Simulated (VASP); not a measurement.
Calculation: revTPSS meta-GGA, VASP's PBE PAW potentials (set 64) (plane waves; VASP).

A VASP calculation is set up with these files.

### POSCAR
```
AlB2
1.0
  1.5275534451  -2.6457997101   0.0000000000
  1.5275534451   2.6457997101   0.0000000000
  0.0000000000   0.0000000000   3.3303686843
Al B
1 2
Direct
  0.0000000000   0.0000000000   1.0000000000
  0.3333330000   0.6666670000   0.5000000000
  0.6666670000   0.3333330000   0.5000000000
```

**INCAR**
```
SYSTEM = AlB2
PREC = Accurate
ENCUT = 520
EDIFF = 1E-7
NELM = 100
ALGO = Normal
LREAL = .FALSE.
LASPH = .TRUE.
ISMEAR = 1
SIGMA = 0.1
METAGGA = RTPSS
LMIXTAU = .TRUE.
LWAVE = .FALSE.
LCHARG = .FALSE.
ISIF = 4
IBRION = 2
NSW = 30
EDIFFG = -0.01
```

File KPOINTS:
```
Automatic mesh
0
Gamma
12 12 9
0 0 0
```

POTCAR, in this order: Al B (PBE.64 set). Program: vasp_std.

The resulting files:

OSZICAR:
```
       N       E                     dE             d eps       ncg     rms          rms(c)
DAV:   1     0.550130570912E+02    0.55013E+02   -0.56762E+03  2272   0.171E+03
DAV:   2    -0.159082143447E+00   -0.55172E+02   -0.53764E+02  2856   0.314E+02
DAV:   3    -0.372800866949E+01   -0.35689E+01   -0.35218E+01  2808   0.947E+01
DAV:   4    -0.386499083725E+01   -0.13698E+00   -0.13514E+00  3000   0.190E+01
DAV:   5    -0.386898547516E+01   -0.39946E-02   -0.39891E-02  2968   0.300E+00    0.620E+00
DAV:   6    -0.207756784873E+02   -0.16907E+02   -0.45109E+01  1600   0.913E+01    0.288E+00
DAV:   7    -0.210032088885E+02   -0.22753E+00   -0.87718E-01  2504   0.135E+01    0.214E+00
DAV:   8    -0.205942201530E+02    0.40899E+00   -0.14182E+00  1688   0.157E+01    0.489E-01
DAV:   9    -0.211603521355E+02   -0.56613E+00   -0.76585E-01  1552   0.120E+01    0.255E-01
DAV:  10    -0.211676151674E+02   -0.72630E-02   -0.15602E-02  2296   0.102E+00    0.159E-01
DAV:  11    -0.211657089162E+02    0.19063E-02   -0.69694E-04  1784   0.408E-01    0.508E-02
DAV:  12    -0.211677224170E+02   -0.20135E-02   -0.96466E-04  1760   0.482E-01    0.285E-02
DAV:  13    -0.211677565028E+02   -0.34086E-04   -0.15276E-04  1848   0.181E-01    0.125E-02
DAV:  14    -0.211678248356E+02   -0.68333E-04   -0.47153E-05  1976   0.686E-02    0.213E-03
DAV:  15    -0.211678365374E+02   -0.11702E-04   -0.40270E-06  1840   0.270E-02    0.303E-03
DAV:  16    -0.211678384476E+02   -0.19102E-05   -0.12066E-06  1944   0.123E-02    0.301E-03
DAV:  17    -0.211678384680E+02   -0.20396E-07   -0.23141E-07  1536   0.499E-03
   1 F= -.21167838E+02 E0= -.21167569E+02  d E =-.211678E+02
       N       E                     dE             d eps       ncg     rms          rms(c)
DAV:   1    -0.211734110396E+02   -0.55726E-02   -0.80229E-02  2256   0.248E+00    0.196E-01
DAV:   2    -0.211714863852E+02    0.19247E-02   -0.43411E-03  1936   0.454E-01    0.101E-01
DAV:   3    -0.211713845197E+02    0.10187E-03   -0.14926E-03  1960   0.246E-01    0.348E-02
DAV:   4    -0.211713268057E+02    0.57714E-04   -0.94799E-05  1872   0.858E-02    0.159E-02
DAV:   5    -0.211713352479E+02   -0.84423E-05   -0.98908E-05  1824   0.945E-02    0.887E-03
DAV:   6    -0.211713729081E+02   -0.37660E-04   -0.35270E-05  1720   0.525E-02    0.284E-03
DAV:   7    -0.211713733096E+02   -0.40147E-06   -0.33889E-06  1872   0.163E-02    0.169E-03
DAV:   8    -0.211713747726E+02   -0.14630E-05   -0.16312E-06  1728   0.115E-02    0.299E-04
DAV:   9    -0.211713749418E+02   -0.16915E-06   -0.42984E-08  1032   0.258E-03    0.338E-04
DAV:  10    -0.211713749018E+02    0.39980E-07   -0.68967E-09   872   0.806E-04
   2 F= -.21171375E+02 E0= -.21171251E+02  d E =-.353643E-02
```

File OUTCAR:
```
------------------------ aborting loop because EDIFF is reached ----------------------------------------
  FORCE on cell =-STRESS in cart. coord.  units (eV):
  Direction    XX          YY          ZZ          XY          YZ          ZX
  --------------------------------------------------------------------------------------
  Total       -1.5702019     -1.5702014     -1.5786074      0.0000000     -0.0000000      0.0000000
  in kB      -93.4523882    -93.4523572    -93.9526458      0.0000000     -0.0000000      0.0000000
  external PRESSURE =     -93.6191304 kB  Pullay stress =       0.0000000 kB
  volume of cell :       26.92
      direct lattice vectors                 reciprocal lattice vectors
     1.521383121 -2.635112425  0.000000000     0.328648316 -0.189745225 -0.000000000
     1.521383121  2.635112425 -0.000000000     0.328648316  0.189745225 -0.000000000
     0.000000000  0.000000000  3.357437604    -0.000000000  0.000000000  0.297846190
 POSITION                                       TOTAL-FORCE (eV/Angst)
 -----------------------------------------------------------------------------------
      1.52138     -2.63511      0.00000         0.000000      0.000000     -0.000000
      1.52138      0.87837      1.67872         0.000000     -0.000000     -0.000000
      1.52138     -0.87837      1.67872        -0.000000      0.000000      0.000000
 -----------------------------------------------------------------------------------
    total drift:                               -0.000000      0.000000      0.000000
  FREE ENERGIE OF THE ION-ELECTRON SYSTEM (eV)
  ---------------------------------------------------
  free  energy   TOTEN  =       -21.1713749018 eV

  energy  without entropy=      -21.1710026420  energy(sigma->0) =      -21.17125082

 reached required accuracy - stopping structural energy minimisation
```
(Selected blocks of OUTCAR.)

File CONTCAR:
```
AlB2
   1.00000000000000
     1.5213831205835309   -2.6351124254713647    0.0000000000000000
     1.5213831205835309    2.6351124254713647   -0.0000000000000000
     0.0000000000000000    0.0000000000000000    3.3574376042489464
  Al              B
     1     2
Direct
     1.0000000000000000    0.0000000000000000    0.0000000000000000
     0.3333330000000032    0.6666669999999968    0.5000000000000000
     0.6666669999999968    0.3333330000000032    0.5000000000000000
```

The compound is AlB2 in the AlB2 type structure. This cell is one point of a volume scan, at 1.06 of the reference volume. Symmetry was kept, so distortions that lower it aren't found. The electron count is odd and the run is not spin-polarised, which forces a metal.
